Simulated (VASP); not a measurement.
# CdHOF (P1) in VASP: single point with PBE

Aim: the single point of CdHOF with PBE.

Everything below comes from runs of VASP 6.6.1. Logs are shortened: lines on timing, memory, paths and dates and some standing lists are left out, and cuts for length are marked.

**1. The cell of the first run**

The typed cell holds 8 atoms: a = 3.353 Å, b = 3.324 Å, c = 9.483 Å, α = 87.94°, β = 87.62°, γ = 59.54°.

**2. Single point, PBE**

Contents of POSCAR:

```
CdHOF
1.0
    1.6720437400      2.9056449500      0.0698728400
   -1.6434463900      2.8891351600      0.0600651900
    0.0275216800      0.2105063700      9.4807562500
Cd F O H
2 2 2 2
Direct
    0.3598110000      0.3172270000      0.9957710000
    0.6295430000      0.6831280000      0.5007520000
    0.3369440000      0.3401510000      0.3375040000
    0.6351620000      0.6960140000      0.8387590000
    0.0273000000      0.9850930000      0.0961340000
    0.0145000000      0.0337680000      0.6037840000
    0.9910250000      0.0574190000      0.9955240000
    0.0129070000      0.9840010000      0.5063010000
```

Contents of INCAR.step1:

```
PREC     = Accurate       # precision mode
ENCUT    = 520            # plane-wave cutoff, eV
EDIFF    = 1E-6           # SCF threshold, eV
ISMEAR   = -1             # smearing method
SIGMA    = 0.1            # smearing width, eV
LREAL    = False          # projectors in reciprocal space
LASPH    = True           # aspherical terms in the spheres
NELM     = 120            # most SCF steps
ALGO     = Normal         # electronic algorithm
ISIF     = 2              # what is computed and relaxed
LWAVE    = False          # write WAVECAR
LCHARG   = True           # write CHGCAR
GGA      = PE             # functional
NBANDS   = 44             # bands
GGA_COMPAT= False        
NEDOS    = 2001           # points of the DOS
LORBIT   = 11             # projections on sites
```

Contents of KPOINTS.step1:

```
Automatic mesh
0
Gamma
  6 6 2
  0 0.5 0.5
```

Contents of INCAR.step2:

```
PREC     = Accurate       # precision mode
ENCUT    = 520            # plane-wave cutoff, eV
EDIFF    = 1E-6           # SCF threshold, eV
ISMEAR   = -5             # smearing method
SIGMA    = 0.1            # smearing width, eV
LREAL    = False          # projectors in reciprocal space
LASPH    = True           # aspherical terms in the spheres
NELM     = 120            # most SCF steps
ALGO     = Normal         # electronic algorithm
ISIF     = 2              # what is computed and relaxed
LWAVE    = False          # write WAVECAR
LCHARG   = False          # write CHGCAR
GGA      = PE             # functional
LORBIT   = 11             # projections on sites
NBANDS   = 44             # bands
NEDOS    = 2001           # points of the DOS
ICHARG   = 11             # starting density
GGA_COMPAT= False
```

Contents of KPOINTS.step2:

```
regular mesh
0
Gamma
  9 9 3
```

Potentials or basis: VASP PAW PBE potentials, release 64 (Cd_sv_GW, F, O, H).

On the command line:

```
> cat potpaw_PBE.64/Cd_sv_GW/POTCAR potpaw_PBE.64/F/POTCAR potpaw_PBE.64/O/POTCAR potpaw_PBE.64/H/POTCAR > POTCAR
> cp INCAR.step1 INCAR
> cp KPOINTS.step1 KPOINTS
> mpirun -np 1 vasp_std > vasp.out
> cp INCAR.step2 INCAR
> cp KPOINTS.step2 KPOINTS
> mpirun -np 1 vasp_std > vasp.out
```

OUTCAR:

```text
PREC = Accurate
   ENCUT = 520
   EDIFF = 1E-6
   ISMEAR = -5
   LREAL = False
   LASPH = True
   NELM = 120
   ISIF = 2
   GGA = PE
   LORBIT = 11
   ICHARG = 11

 ion  position               nearest neighbor table
   1  0.360  0.317  0.996-   5 2.11   5 2.15   5 2.17
   2  0.630  0.683  0.501-   6 2.01   6 2.10
   3  0.337  0.340  0.338-
   4  0.635  0.696  0.839-
   5  0.027  0.985  0.096-   7 0.97   1 2.11   1 2.15   1 2.17
   6  0.014  0.034  0.604-   8 0.95   2 2.01   2 2.10
   7  0.991  0.057  0.996-   5 0.97
   8  0.013  0.984  0.506-   6 0.95

  Warning from LATTYP: Got some problem with cell dimensions!
  Tried to take original basis but could not verify dimensions!
  LATTYP: Found a triclinic cell.
 ALAT       =     3.3531157239
 B/A-ratio  =     0.9887955009
 C/A-ratio  =     2.8281555642
 COS(alpha) =     0.0059699968
 COS(beta)  =     0.0415158137
 COS(gamma) =     0.5030220274

  Lattice vectors:

 A1 = (  -1.6720437400,  -2.9056449500,  -0.0698728400)
 A2 = (  -3.3154901300,  -0.0165097900,  -0.0098076500)
 A3 = (  -0.0275216800,  -0.2105063700,  -9.4807562500)

Analysis of symmetry for initial positions (statically):
=====================================================================
 Subroutine PRICEL returns:
 Original cell was already a primitive cell.

 Routine SETGRP: Setting up the symmetry group for a
 triclinic supercell.

 Subroutine GETGRP returns: Found  1 space group operations
 (whereof  1 operations were pure point group operations)
 out of a pool of  2 trial point group operations.

The static configuration has the point symmetry C_1 .

Analysis of symmetry for dynamics (positions and initial velocities):
=====================================================================
 Subroutine PRICEL returns:
 Original cell was already a primitive cell.

 Routine SETGRP: Setting up the symmetry group for a
 triclinic supercell.

 Subroutine GETGRP returns: Found  1 space group operations
 (whereof  1 operations were pure point group operations)
 out of a pool of  2 trial point group operations.
[... 114 lines left out ...]
   NELM   =    120;   NELMIN=  2; NELMDL=  0     # of ELM steps
   EDIFF  = 0.1E-05   stopping-criterion for ELM
   LREAL  =      F    real-space projection
[... 7 lines left out ...]
   TEBEG  =    0.0;   TEEND  =   0.0 temperature during run
   PSTRESS=    0.0 pullay stress
   NELECT =      68.0000    total number of electrons
   NUPDOWN=      -1.0000    fix difference up-down
   EMIN   =  10.00;   EMAX   =-10.00  energy-range for DOS
   EFERMI =   0.00;   METHOD = LEGACY
   ISMEAR =    -5;   SIGMA  =   0.10  broadening in eV -4-tet -1-fermi 0-gaus
   EFERMI_NEDOS =   21; number of points for ismear=-14 and -15
   IALGO  =     38    algorithm
   IMIX   =      4    mixing-type and parameters
     AMIX     =   0.40;   BMIX     =  1.00
     AMIX_MAG =   1.60;   BMIX_MAG =  1.00
  volume/ion in A,a.u.               =      11.38        76.78
  Fermi-wavevector in a.u.,A,eV,Ry     =   1.485441  2.807076 30.021726  2.206535
  Thomas-Fermi vector in A             =   2.598852
   LORBIT       =     11    0 simple, 1 ext, 2 COOP (PROOUT), +10 PAW based schemes
   GGA     = PE    functional components
   LHFCALC =     F    Hartree Fock is set to
   AEXX    =    0.0000 exact exchange contribution
   IVDW    =     0    specifies the selected vdW correction
   LEPSILON=     F    determine dielectric tensor
   LRPA    =     F    only Hartree local field effects (RPA)
 non-spin polarized calculation
 Fermi weights with tetrahedron method with Bloechl corrections
  energy-cutoff  :      520.00
  volume of cell :       91.03
 maximum number of plane-waves:      2469
 NGX is ok and might be reduce to    28

 number of electron      68.0000007 magnetization

 Free energy of the ion-electron system (eV)
  ---------------------------------------------------
  ext. energy  EPLUGINS =         0.00000000
  ---------------------------------------------------
  free energy    TOTEN  =       -28.20862149 eV

  energy without entropy =      -28.20862149  energy(sigma->0) =      -28.20862149

 E-fermi :   0.8132     XC(G=0):  -9.9982

 val. band max:        0.7836678197   @ k =   0.0000   0.0000   0.0000
 cond. band min:       2.6955464184   @ k =   0.0000   0.0000   0.0000
 fundamental gap:      1.9118785987
 Fermi energy:         0.8131778330

 k-point     1 :       0.0000    0.0000    0.0000
  band No.  band energies     occupation
      1     -99.5186      2.00000
      2     -99.2846      2.00000
      3     -60.7221      2.00000
      4     -60.6387      2.00000
      5     -60.5228      2.00000
      6     -60.4973      2.00000
[... 1117 lines left out ...]
     43      13.7928      0.00000
     44      14.5902      0.00000

 [... further k-points ...]
[... 5 lines left out ...]
  --------------------------------------------------------------------------------------
  -------------------------------------------------------------------------------------
  Total       18.1780817     15.8909429     -0.2890684      3.4264370     -0.9543576     -0.9630659
  in kB      319.9568065    279.7003249     -5.0879635     60.3095448    -16.7978794    -16.9511553
  external PRESSURE =     198.1897226 kB  Pullay stress =       0.0000000 kB

 VOLUME and BASIS-vectors are now :
 -----------------------------------------------------------------------------
  energy-cutoff  :      520.00
  volume of cell :       91.03
      direct lattice vectors                 reciprocal lattice vectors
     1.672043740  2.905644950  0.069872840     0.300775903  0.171189577 -0.004674137
    -1.643446390  2.889135160  0.060065190    -0.302472782  0.174128817 -0.002988229
     0.027521680  0.210506370  9.480756250    -0.000300396 -0.002364852  0.105530198

 POSITION                                       TOTAL-FORCE (eV/Angst)
 -----------------------------------------------------------------------------------
      0.10768      2.17161      9.48486        -0.770111      0.782833     -1.051752
     -0.05628      3.90829      4.83253         1.935117      2.021413     -1.964207
      0.01365      2.03283      3.24377        -0.059493     -0.050854      1.613599
     -0.05876      4.03300      8.03826         0.174874      0.006202      1.195452
     -1.57065      2.94563      0.97250         0.223299     -0.506445      1.237758
     -0.01463      0.26679      5.72737        -1.194159     -0.781371      2.874479
      1.59007      3.25502      9.51101         0.379395     -0.272739     -1.346275
     -1.58164      2.98699      4.86012        -0.688922     -1.199039     -2.559055
 -----------------------------------------------------------------------------------
    total drift:                               -0.001195     -0.000346     -0.004972

  FREE ENERGIE OF THE ION-ELECTRON SYSTEM (eV)
  ---------------------------------------------------
  free  energy   TOTEN  =       -28.2086214931 eV

  energy  without entropy=      -28.2086214931  energy(sigma->0) =      -28.20862149

 total charge

# of ion       s       p       d       f       tot
--------------------------------------------------
    1        2.213   6.202   9.290   0.022  17.727
    2        2.220   6.204   9.286   0.023  17.732
    3        1.743   4.271   0.000   0.000   6.014
    4        1.743   4.285   0.000   0.000   6.028
    5        1.597   3.489   0.000   0.000   5.087
    6        1.600   3.516   0.000   0.000   5.115
    7        0.671   0.150   0.000   0.000   0.821
    8        0.699   0.173   0.000   0.000   0.872
--------------------------------------------------
tot         12.485  28.290  18.576   0.045  59.395
```

Run time: 9.6 min. Hardware: 1 thread of Intel Xeon Platinum 8259CL at 2.50GHz (Skylake/Cascade Lake), shared host; peak memory 0.57 GiB.

What came out:

* Valence electrons inside the program's atomic spheres: Cd 17.73; F 6.01, 6.03; O 5.09, 5.12; H 0.82, 0.87
